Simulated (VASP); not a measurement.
These are PBE GGA with D3 dispersion (Becke-Johnson damping), VASP's PBE PAW potentials (set 64) (plane waves; VASP) values and carry that method's errors.

VASP input:

**INCAR**
```
SYSTEM = MnSb
PREC = Accurate; ENCUT = 520; LREAL = .FALSE.
LASPH = .TRUE.
EDIFF = 1E-7; NELM = 100; ALGO = Normal
LMAXMIX = 4
ISMEAR = 1; SIGMA = 0.1
GGA = PE; IVDW = 12
MAGMOM = 2*2.9 2*-0.1
ISPIN = 2
IBRION = 2; NSW = 30; ISIF = 4
EDIFFG = -0.01
LWAVE = .FALSE.; LCHARG = .FALSE.; LORBIT = 10
```

**POSCAR**
```
MnSb
1
    2.0421974528    -3.5371898238     0.0000000000
    2.0421974528     3.5371898238     0.0000000000
    0.0000000000     0.0000000000     5.5811961080
Mn Sb
2 2
Direct
  0.0000000000   0.0000000000   0.5000000000
  0.0000000000   0.0000000000   0.0000000000
  0.3333330000   0.6666670000   0.2500000000
  0.6666670000   0.3333330000   0.7500000000
```

KPOINTS:
```
Automatic mesh
0
Gamma
9 9 6
0 0 0
```

POTCAR, in this order: Mn_pv Sb (PBE.64 set). Program: vasp_std.

Output of the run:

OSZICAR:
```
       N       E                     dE             d eps       ncg     rms          rms(c)
DAV:   1     0.308302250878E+03    0.30830E+03   -0.19122E+04  5472   0.144E+03
DAV:   2    -0.109695078165E+02   -0.31927E+03   -0.30878E+03  4949   0.393E+02
DAV:   3    -0.277898778846E+02   -0.16820E+02   -0.16257E+02  5994   0.967E+01
DAV:   4    -0.281655569663E+02   -0.37568E+00   -0.37441E+00  5231   0.140E+01
DAV:   5    -0.281730643865E+02   -0.75074E-02   -0.75054E-02  5679   0.235E+00    0.149E+01
DAV:   6    -0.298757713433E+02   -0.17027E+01   -0.36627E+01  5176   0.590E+01    0.205E+01
DAV:   7    -0.262517917136E+02    0.36240E+01   -0.14598E+01  5020   0.413E+01    0.622E+00
DAV:   8    -0.263731615096E+02   -0.12137E+00   -0.81988E-01  5060   0.484E+00    0.313E+00
DAV:   9    -0.263711371518E+02    0.20244E-02   -0.22310E-01  5207   0.389E+00    0.146E+00
DAV:  10    -0.263755993185E+02   -0.44622E-02   -0.20278E-02  5049   0.101E+00    0.903E-01
DAV:  11    -0.263771709170E+02   -0.15716E-02   -0.27735E-03  5600   0.456E-01    0.472E-01
DAV:  12    -0.263774542897E+02   -0.28337E-03   -0.15226E-03  5508   0.342E-01    0.195E-01
DAV:  13    -0.263774265142E+02    0.27775E-04   -0.17654E-04  5205   0.951E-02    0.140E-01
DAV:  14    -0.263774679707E+02   -0.41457E-04   -0.20649E-04  5393   0.123E-01    0.427E-02
DAV:  15    -0.263774694458E+02   -0.14751E-05   -0.10629E-05  4908   0.254E-02    0.181E-02
DAV:  16    -0.263774687478E+02    0.69800E-06   -0.14781E-06  5499   0.978E-03    0.162E-03
DAV:  17    -0.263774684900E+02    0.25778E-06   -0.14669E-07  3372   0.264E-03    0.226E-03
DAV:  18    -0.263774685181E+02   -0.28165E-07   -0.22680E-08  2444   0.124E-03
   1 F= -.28038034E+02 E0= -.28038350E+02  d E =-.280380E+02  mag=     6.3143
```

File OUTCAR:
```
------------------------ aborting loop because EDIFF is reached ----------------------------------------
 Edisp (eV)   -1.66057
  FORCE on cell =-STRESS in cart. coord.  units (eV):
  Direction    XX          YY          ZZ          XY          YZ          ZX
  --------------------------------------------------------------------------------------
  Total      -1.48178    -1.48178    -1.49692    -0.00000     0.00000     0.00000
  in kB     -29.44292   -29.44292   -29.74369    -0.00000     0.00000     0.00000
  external pressure =      -29.54 kB  Pullay stress =        0.00 kB
  volume of cell :       80.63
      direct lattice vectors                 reciprocal lattice vectors
     2.042197453 -3.537189824  0.000000000     0.244834308 -0.141355151  0.000000000
     2.042197453  3.537189824  0.000000000     0.244834308  0.141355151  0.000000000
     0.000000000  0.000000000  5.581196108     0.000000000  0.000000000  0.179173063
 POSITION                                       TOTAL-FORCE (eV/Angst)
 -----------------------------------------------------------------------------------
      0.00000      0.00000      2.79060        -0.000000     -0.000000      0.000000
      0.00000      0.00000      0.00000        -0.000000     -0.000000      0.000000
      2.04220      1.17907      1.39530         0.000000     -0.000000     -0.000000
      2.04220     -1.17907      4.18590        -0.000000      0.000000      0.000000
 -----------------------------------------------------------------------------------
    total drift:                                0.000000      0.000000      0.000000
  FREE ENERGIE OF THE ION-ELECTRON SYSTEM (eV)
  ---------------------------------------------------
  free  energy   TOTEN  =       -28.0380335631 eV

  energy  without entropy=      -28.0389835471  energy(sigma->0) =      -28.03835022

 total charge

# of ion       s       p       d       tot
------------------------------------------
    1        0.286   6.234   5.078  11.598
    2        0.286   6.234   5.078  11.598
    3        1.133   1.289   0.050   2.472
    4        1.133   1.289   0.050   2.472
--------------------------------------------------
tot          2.838  15.047  10.256  28.141

 magnetization (x)

# of ion       s       p       d       tot
------------------------------------------
    1        0.034   0.027   3.138   3.199
    2        0.034   0.027   3.138   3.199
    3        0.005  -0.134   0.006  -0.122
    4        0.005  -0.134   0.006  -0.122
--------------------------------------------------
tot          0.078  -0.212   6.289   6.154

 reached required accuracy - stopping structural energy minimisation
```
(Selected blocks of OUTCAR.)

The compound is MnSb in the NiAs type structure. This cell is one point of a volume scan, at 1.06 of the reference volume.
